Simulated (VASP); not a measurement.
A run of VASP 6.6.1 is set up as follows.

Contents of INCAR:

```
ALGO = Normal
EDIFF = 1E-6
ENCUT = 600
GGA = PS
GGA_COMPAT = False
ISIF = 2
ISMEAR = -1
LASPH = True
LCHARG = True
LELF = True
LREAL = False
LVHAR = True
LWAVE = False
NBANDS = 26
NELM = 120
PREC = Accurate
SIGMA = 0.001
```

Contents of KPOINTS:

```
k-points
0
Gamma
  6 6 4
```

Contents of POSCAR:

```
ZnCdO2
1.0
    3.2014430188      0.0000000000      0.0000000000
    0.0000000000      3.2014430188      0.0000000000
    0.0000000000      0.0000000000      4.5150801522
Cd O Zn
1 2 1
Direct
    0.0000000000      0.0000000000      0.0000000000
    0.0000000000      0.0000000000      0.5000000000
    0.5000000000      0.5000000000      0.0000000000
    0.5000000000      0.5000000000      0.5000000000
```

Potentials or basis: VASP PAW PBE potentials, release 64 (Cd, O, Zn).

Run with:

```console
$ cat potpaw_PBE.64/Cd/POTCAR potpaw_PBE.64/O/POTCAR potpaw_PBE.64/Zn/POTCAR > POTCAR
$ mpirun -np 1 vasp_std > vasp.out
```

Question: Estimate the band gap on the k mesh.

Answer: Zero (bands 18 and 19 overlap by 0.62 eV).

Question: Estimate the pressure.

Answer: 0.3 GPa.

Stress tensor (GPa, compression positive):
```
0.40 0.00 0.00
0.00 0.40 0.00
0.00 0.00 0.05
```

Caveat: semilocal functionals underestimate gaps, and a narrow one can read as zero; the PAW data sets were made with another functional, which shifts forces and pressure a little.

Run time: the PBEsol single point behind this (4 atoms in its input) took 38 s on one MPI rank of Intel Xeon 8481C. The host was shared with other jobs, which can slow a run.
